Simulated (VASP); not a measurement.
# Ni5C2 in VASP: notebook

The runs below take Ni5C2 through single point, with vdW-DF, vdW-DF2.

Everything below comes from runs of VASP 6.6.1. Logs are shortened: lines on timing, memory, paths and dates and some standing lists are left out, and cuts for length are marked.

## Step 1: The slab as given

The cell holds a slab with vacuum, 7 atoms: a = 2.492 Å, b = 2.492 Å, c = 23.186 Å, α = 90.00°, β = 90.00°, γ = 120.00°.

The cell was built by a generator and needn't be a form met in nature.

## Step 2: Single point, vdW-DF, collinear spin, ferromagnetic start

INCAR

```
SYSTEM = Ni5C2
  AGGAC = 0.0
  ALGO = Normal
  EDIFF = 1E-6
  ENCUT = 520
  GGA = RE
  ISIF = 2
  ISMEAR = -1
  ISPIN = 2
  LASPH = .TRUE.
  LCHARG = .TRUE.
  LELF = .TRUE.
  LMAXMIX = 4
  LORBIT = 11
  LREAL = .FALSE.
  LUSE_VDW = .TRUE.
  LVACPOTAV = .TRUE.
  LVHAR = .TRUE.
  LWAVE = .FALSE.
  MAGMOM = 1 1 1 1 1 0 0
  NBANDS = 42
  NELM = 120
  PREC = Accurate
  SIGMA = 0.05
```

KPOINTS

```
k-points
0
G
  12 12 1
  0 0 0
```

POSCAR

```
Ni5C2
1.0
    2.4920000000      0.0000000000      0.0000000000
   -1.2460000000      2.1581353062      0.0000000000
    0.0000000000      0.0000000000     23.1860000000
Ni C
5 2
Direct
    0.0000000000      0.0000000000      0.2803415854
    0.3333333333      0.6666666667      0.3680669369
    0.6666666667      0.3333333333      0.4557922884
    0.0000000000      0.0000000000      0.5435176400
    0.3333333333      0.6666666667      0.6312429915
    0.3333333333      0.6666666667      0.7196584146
    0.6666666667      0.3333333333      0.7196584146
```

Potentials or basis: VASP PAW PBE potentials, release 64 (Ni, C).

Launch:

```console
$ cat potpaw_PBE.64/Ni/POTCAR potpaw_PBE.64/C/POTCAR > POTCAR
$ mpirun -np 1 vasp_std > vasp.out
```

OUTCAR:

```text
SYSTEM = Ni5C2
   EDIFF = 1E-6
   ENCUT = 520
   GGA = RE
   ISIF = 2
   ISMEAR = -1
   ISPIN = 2
   LASPH = .TRUE.
   LORBIT = 11
   LREAL = .FALSE.
   NELM = 120
   PREC = Accurate

 ion  position               nearest neighbor table
   1  0.000  0.000  0.280-   2 2.49   2 2.49   2 2.49
   2  0.333  0.667  0.368-   3 2.49   1 2.49   3 2.49   1 2.49   1 2.49   3 2.49
   3  0.667  0.333  0.456-   2 2.49   2 2.49   2 2.49   4 2.49   4 2.49   4 2.49
   4  0.000  0.000  0.544-   5 2.49   5 2.49   5 2.49   3 2.49   3 2.49   3 2.49
   5  0.333  0.667  0.631-   6 2.05   4 2.49   4 2.49   4 2.49   7 2.50   7 2.50   7 2.50
   6  0.333  0.667  0.720-   7 1.44   7 1.44   7 1.44   5 2.05
   7  0.667  0.333  0.720-   6 1.44   6 1.44   6 1.44   5 2.50   5 2.50   5 2.50

  LATTYP: Found a hexagonal cell.
 ALAT       =     2.4920000000
 C/A-ratio  =     9.3041733547

  Lattice vectors:

 A1 = (   2.4920000000,   0.0000000000,   0.0000000000)
 A2 = (  -1.2460000000,   2.1581353062,   0.0000000000)
 A3 = (   0.0000000000,   0.0000000000,  23.1860000000)

Analysis of symmetry for initial positions (statically):
=====================================================================
 Subroutine PRICEL returns:
 Original cell was already a primitive cell.

 Routine SETGRP: Setting up the symmetry group for a
 hexagonal supercell.

 Subroutine GETGRP returns: Found  6 space group operations
 (whereof  6 operations were pure point group operations)
 out of a pool of 24 trial point group operations.

The static configuration has the point symmetry C_3v.

Analysis of symmetry for dynamics (positions and initial velocities):
=====================================================================
 Subroutine PRICEL returns:
 Original cell was already a primitive cell.

 Routine SETGRP: Setting up the symmetry group for a
 hexagonal supercell.

 Subroutine GETGRP returns: Found  6 space group operations
 (whereof  6 operations were pure point group operations)
 out of a pool of 24 trial point group operations.

The dynamic configuration has the point symmetry C_3v.

Analysis of structural, dynamic, and magnetic symmetry:
=====================================================================
 Subroutine PRICEL returns:
 Original cell was already a primitive cell.

 Routine SETGRP: Setting up the symmetry group for a
 hexagonal supercell.

 Subroutine GETGRP returns: Found  6 space group operations
 (whereof  6 operations were pure point group operations)
[... 149 lines left out ...]
  ---------------------------------------------------
  ext. energy  EPLUGINS =         0.00000000
  ---------------------------------------------------
  free energy    TOTEN  =       -23.24690946 eV

  energy without entropy =      -23.16645440  energy(sigma->0) =      -23.20668193

 E-fermi :   3.0548     XC(G=0):  -7.8979

 val. band max:        3.0477514078   @ k =   0.3333   0.0833   0.0000
 cond. band min:       3.0627546632   @ k =   0.3333   0.2500   0.0000
 fundamental gap:      0.0150032554
 Fermi energy:         3.0547768036

 spin component 1

 k-point     1 :       0.0000    0.0000    0.0000
  band No.  band energies     occupation
      1     -17.5580      1.00000
      2      -6.6831      1.00000
      3      -5.3585      1.00000
      4      -4.3130      1.00000
      5      -2.9697      1.00000
      6      -1.9537      1.00000
[... 825 lines left out ...]
     40      11.4988      0.00000
     41      12.3184      0.00000
 Fermi energy:         3.0547768036

 spin component 2

 k-point     1 :       0.0000    0.0000    0.0000
  band No.  band energies     occupation
      1     -17.5425      1.00000
      2      -6.6761      1.00000
      3      -5.4094      1.00000
      4      -4.3542      1.00000
      5      -2.9661      1.00000
      6      -1.7767      1.00000
[... 825 lines left out ...]
     40      11.6296      0.00000
     41      12.4718      0.00000
 [bands above 41 left out]

------------------------ aborting loop because EDIFF is reached ----------------------------------------

  FORCE on cell =-STRESS in cart. coord.  units (eV):
  Direction    XX          YY          ZZ          XY          YZ          ZX
  --------------------------------------------------------------------------------------
  -------------------------------------------------------------------------------------
  Total        3.3249761      3.3249761      3.1637484     -0.0000000      0.0000000      0.0000000
  in kB       42.7215082     42.7215082     40.6499468     -0.0000000      0.0000000      0.0000000
  external PRESSURE =      42.0309877 kB  Pullay stress =       0.0000000 kB

 VOLUME and BASIS-vectors are now :
 -----------------------------------------------------------------------------
  energy-cutoff  :      520.00
  volume of cell :      124.70
      direct lattice vectors                 reciprocal lattice vectors
     2.492000000  0.000000000  0.000000000     0.401284109  0.231681488  0.000000000
    -1.246000000  2.158135306  0.000000000     0.000000000  0.463362977  0.000000000
     0.000000000  0.000000000 23.186000000     0.000000000  0.000000000  0.043129475

 POSITION                                       TOTAL-FORCE (eV/Angst)
 -----------------------------------------------------------------------------------
      0.00000      0.00000      6.50000        -0.000000      0.000000     -0.124887
     -0.00000      1.43876      8.53400        -0.000000      0.000000     -0.099210
      1.24600      0.71938     10.56800         0.000000     -0.000000      0.014901
      0.00000      0.00000     12.60200         0.000000     -0.000000     -0.049458
     -0.00000      1.43876     14.63600        -0.000000      0.000000     -0.494043
     -0.00000      1.43876     16.68600        -0.000000      0.000000      0.485925
      1.24600      0.71938     16.68600        -0.000000     -0.000000      0.266772
 -----------------------------------------------------------------------------------
    total drift:                                0.000001     -0.000002     -0.001802

  FREE ENERGIE OF THE ION-ELECTRON SYSTEM (eV)
  ---------------------------------------------------
  free  energy   TOTEN  =       -23.2469094628 eV

  energy  without entropy=      -23.1664543995  energy(sigma->0) =      -23.20668193

Total vdW correction in eV:     10.3837619

 total charge

# of ion       s       p       d       tot
------------------------------------------
    1        0.484   0.365   8.339   9.188
    2        0.490   0.477   8.348   9.315
    3        0.494   0.480   8.348   9.322
    4        0.493   0.484   8.345   9.322
    5        0.463   0.480   8.440   9.383
    6        0.855   1.807   0.000   2.662
    7        0.860   1.763   0.000   2.623
--------------------------------------------------
tot          4.138   5.856  41.819  51.814

 magnetization (x)

# of ion       s       p       d       tot
------------------------------------------
    1       -0.008  -0.024   0.650   0.619
    2       -0.009  -0.026   0.675   0.640
    3       -0.007  -0.025   0.635   0.603
    4       -0.006  -0.021   0.581   0.554
    5       -0.007  -0.020   0.492   0.465
    6       -0.002  -0.018   0.000  -0.020
    7        0.003   0.033   0.000   0.036
--------------------------------------------------
tot         -0.036  -0.101   3.033   2.897
```

OSZICAR:

```text
N       E                     dE             d eps       ncg     rms          rms(c)
DAV:   1     0.488129997766E+03    0.48813E+03   -0.26054E+04  3192   0.162E+03
DAV:   2     0.266825892017E+02   -0.46145E+03   -0.42665E+03  3268   0.355E+02
DAV:   3    -0.260351636614E+02   -0.52718E+02   -0.49423E+02  3702   0.145E+02
[... 31 lines left out ...]
DAV:  35    -0.232468993982E+02   -0.42503E-05   -0.19795E-05  3386   0.219E-02    0.667E-03
DAV:  36    -0.232469018590E+02   -0.24608E-05   -0.35000E-06  2756   0.130E-02    0.400E-03
DAV:  37    -0.232469047727E+02   -0.29137E-05   -0.75456E-07  2390   0.571E-03    0.310E-03
DAV:  38    -0.232469070788E+02   -0.23061E-05   -0.61463E-07  2248   0.681E-03    0.537E-03
DAV:  39    -0.232469086832E+02   -0.16044E-05   -0.59890E-07  2192   0.806E-03    0.104E-03
DAV:  40    -0.232469094628E+02   -0.77965E-06   -0.13155E-07  2120   0.222E-03
   1 F= -.23246909E+02 E0= -.23206682E+02  d E =-.804551E-01  mag=     2.8440
```

stdout:

```text
POSCAR found type information on POSCAR NiC
 POSCAR found :  2 types and       7 ions
 scaLAPACK will be used
 -----------------------------------------------------------------------------
|                                                                             |
|                                                                             |
|     You have switched on vdW-DFT.                                           |
[... 16 lines left out ...]
 -----------------------------------------------------------------------------

 LDA part: xc-table for (Slater+PW92), standard interpolation
 POSCAR, INCAR and KPOINTS ok, starting setup
 FFT: planning ... GRIDC
 FFT: planning ... GRID_SOFT
 FFT: planning ... GRID
 WAVECAR not read
 entering main loop
```

Wall time 9.7 min (1 thread of Intel Xeon 6975P-C (Granite Rapids), shared host); peak memory 0.76 GiB.

What came out:

| Property | Result |
| --- | --- |
| Free energy | -23.2469 eV |
| Largest force | 0.494 eV/Å |
| Band gap on the k mesh | none (metal or under the smearing width) |
| Net moment | 2.84 μB per cell |
| Site moments | Ni +0.62, +0.64, +0.60, +0.55, +0.47; C -0.02, +0.04 μB |
| Valence electrons inside the program's atomic spheres | Ni 9.19, 9.31, 9.32, 9.38; C 2.66, 2.62 |

Forces in eV/Å, atoms in the order of the input:
```
Ni   0.000  0.000 -0.125
Ni   0.000  0.000 -0.099
Ni   0.000  0.000  0.015
Ni   0.000  0.000 -0.049
Ni   0.000  0.000 -0.494
C    0.000  0.000  0.486
C    0.000  0.000  0.267
```

Caveat: the PAW data sets were made with another functional, which shifts forces and pressure a little.

## Step 3: Single point, vdW-DF2, collinear spin, ferromagnetic start

Changes to INCAR since step 2:

```diff
@@ -5,3 +5,3 @@
   ENCUT = 520
-  GGA = RE
+  GGA = ML
   ISIF = 2
@@ -24 +24,2 @@
   SIGMA = 0.05
+  ZAB_VDW = -1.8867
```

KPOINTS is that of step 2.

POSCAR is that of step 2.

Potentials or basis: VASP PAW PBE potentials, release 64 (Ni, C).

Launch:

```console
$ cat potpaw_PBE.64/Ni/POTCAR potpaw_PBE.64/C/POTCAR > POTCAR
$ mpirun -np 1 vasp_std > vasp.out
```

Run time: 12 min. Hardware: 1 thread of Intel Xeon 6975P-C (Granite Rapids), shared host; peak memory 0.77 GiB.

It converged, with:

| Item | Value |
| --- | --- |
| Free energy | -24.2686 eV |
| Largest force | 0.633 eV/Å |
| Band gap on the k mesh | none (metal or under the smearing width) |
| Net moment | 2.67 μB per cell |
| Site moments | Ni +0.58, +0.61, +0.56, +0.51, +0.44; C -0.02, +0.04 μB |
| Valence electrons inside the program's atomic spheres | Ni 9.21, 9.34, 9.35, 9.41; C 2.67, 2.63 |

Forces in eV/Å, atoms in the order of the input:
```
Ni   0.000  0.000 -0.316
Ni   0.000  0.000 -0.097
Ni   0.000  0.000  0.017
Ni   0.000  0.000 -0.061
Ni   0.000  0.000 -0.633
C    0.000  0.000  0.578
C    0.000  0.000  0.512
```

Levels at points of the mesh, in eV from the Fermi level:
Spin up:
| k point | band 26 | band 27 | band 28 | band 29 | band 30 | band 31 | band 32 | band 33 | band 34 | band 35 |
| --- | --- | --- | --- | --- | --- | --- | --- | --- | --- | --- |
| (0.00, 0.00, 0.00) | -1.17 | -1.17 | -0.99 | -0.99 | -0.69 | -0.69 | -0.53 | -0.53 | -0.02 | 2.11 |
| (0.50, 0.00, 0.00) | -0.42 | -0.41 | -0.36 | -0.27 | 0.10 | 1.17 | 2.06 | 2.58 | 2.80 | 3.47 |
Spin down:
| k point | band 24 | band 25 | band 26 | band 27 | band 28 | band 29 | band 30 | band 31 |
| --- | --- | --- | --- | --- | --- | --- | --- | --- |
| (0.00, 0.00, 0.00) | -0.82 | -0.82 | -0.73 | -0.73 | -0.50 | -0.50 | -0.16 | -0.16 |
| (0.50, 0.00, 0.00) | 0.11 | 0.12 | 0.15 | 0.20 | 0.30 | 0.40 | 0.41 | 1.36 |

Caveat: the PAW data sets were made with another functional, which shifts forces and pressure a little.
